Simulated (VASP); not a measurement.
VASP runs on TiTe2 share one base input (PBE GGA, plane waves, VASP's PBE PAW potentials (set 64)) and change the settings named in each case.

File KPOINTS:
```
Automatic mesh
0
Gamma
7 7 1
0 0 0
```

**POSCAR**
```
TiTe2
1
    3.9889370000     0.0000000000     0.0000000000
   -1.9944690000     3.4545200000     0.0000000000
    0.0000000000     0.0000000000    17.1706300000
Ti Te
1 2
Direct
  0.0000000000   0.0000000000   0.5000000000
  0.3333330000   0.6666670000   0.5923270000
  0.6666670000   0.3333330000   0.4076730000
```

### INCAR
```
ALGO = Normal
EDIFF = 1E-6
ENCUT = 300
GGA = PE
ISIF = 2
ISMEAR = 0
LASPH = .True.
LCHARG = .False.
LMAXMIX = 4
LREAL = .False.
LWAVE = .False.
NELM = 100
PREC = Accurate
SIGMA = 0.05
SYSTEM = TiTe2
```

POTCAR, in this order: Ti_sv Te (PBE.64 set). Program: vasp_std.

```
change                                                                                                                                                                     E(σ→0) (eV/atom)  largest force (eV/Å)    −TS (eV)
-------------------------------------------------------------------------------------------------------------------------------------------------------------------------  ----------------  --------------------  ----------
base run                                                                                                                                                                            -5.3377                 0.416     -0.0032
SIGMA = 0.3, KPOINTS 4×4×1 Γ-centred mesh                                                                                                                                           -5.3161                 0.460     -0.0799
SIGMA = 0.2                                                                                                                                                                         -5.3391                 0.409     -0.0190
ISPIN = 2, MAGMOM = 0.25 0.0 0.0                                                                                                                                                    -5.3379                 0.416     -0.0023
GGA removed, GGA_COMPAT = .FALSE., LNONCOLLINEAR = .TRUE., LSORBIT = .TRUE., MAGMOM = 0.0 0.0 0.0 0.0 0.0 0.0 0.0 0.0 0.0, POTCAR Ti_sv Te (LDA.64 set), program vasp_ncl           -5.9793                 0.118     -0.0032
IVDW = 11                                                                                                                                                                           -5.4988            (withheld)     -0.0032
```

### Question
What belongs in the gap?

### Answer

- IVDW = 11, largest force (eV/Å): 0.434

Energies of different potentials or functionals have different zeros.  The cell holds a wide vacuum, so values per volume refer to the whole cell. Unless said otherwise, spin-orbit coupling is left out, though it shifts the bands of the heavy elements here.

Left out are runs that ran out of time, are held back, or changed the cell or the kind of run, fixed moments of cells without a moment, rows past the twelfth, gaps on odd meshes, pressures of charged cells and columns that move by less than the noise.

The cell is a single sheet with vacuum, built from a generated structure and not relaxed. The run with ISPIN = 2 ended in a weakly spin-polarised state, so its energy and −TS differ slightly from the base run's. Differences this small can hang on the k-mesh and smearing, and don't show that the sheet is magnetic.
